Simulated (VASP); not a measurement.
A convergence study with VASP on GaP (zinc blende): one setting is varied, all else stays as given below, so the limit is that of these other settings.

```xyz
2
Lattice="0.0000 2.7250 2.7250 2.7250 0.0000 2.7250 2.7250 2.7250 0.0000" Properties=species:S:1:pos:R:3 pbc="T T T"
Ga     0.0000     0.0000     0.0000
P      1.3625     1.3625     1.3625
```

Method: PBE GGA, VASP's PBE PAW potentials (set 64) (plane waves; VASP 6.6.1). The tightest run used: 550 eV cut-off, 17×17×17 Γ-centred mesh, Gaussian smearing of 0.050 eV, potentials Ga_d P.

The settings run are 1×1×1 mesh; 2×2×2 mesh; 3×3×3 mesh; 5×5×5 mesh; 6×6×6 mesh; 8×8×8 mesh; 10×10×10 mesh; 11×11×11 mesh; 12×12×12 mesh; 13×13×13 mesh; 14×14×14 mesh; 16×16×16 mesh; 17×17×17 mesh. From which on does the stress (every component) stay within 0.1 GPa of the tightest run?

From 6×6×6 mesh on: it is off by 0.02 there and by no more than 0.1 in any finer run, while 5×5×5 mesh is off by 0.11.
```csv
setting,E (eV/atom),pressure (GPa),irreducible k-points,difference judged (GPa)
1×1×1 mesh,3.9518,52.61,1,50.11
2×2×2 mesh,-3.4420,9.43,3,6.92
3×3×3 mesh,-4.3073,4.08,4,1.57
5×5×5 mesh,-4.5363,2.61,10,0.11
6×6×6 mesh,-4.5511,2.53,16,0.02
8×8×8 mesh,-4.5580,2.50,29,0.00
10×10×10 mesh,-4.5590,2.50,47,0.00
11×11×11 mesh,-4.5591,2.50,56,0.00
12×12×12 mesh,-4.5591,2.50,72,0.00
13×13×13 mesh,-4.5592,2.50,84,0.00
14×14×14 mesh,-4.5592,2.50,104,0.00
16×16×16 mesh,-4.5592,2.50,145,0.00
17×17×17 mesh,-4.5592,2.50,165,0.00
```

The compound is GaP in the zinc blende structure. The cell was not relaxed at this level.
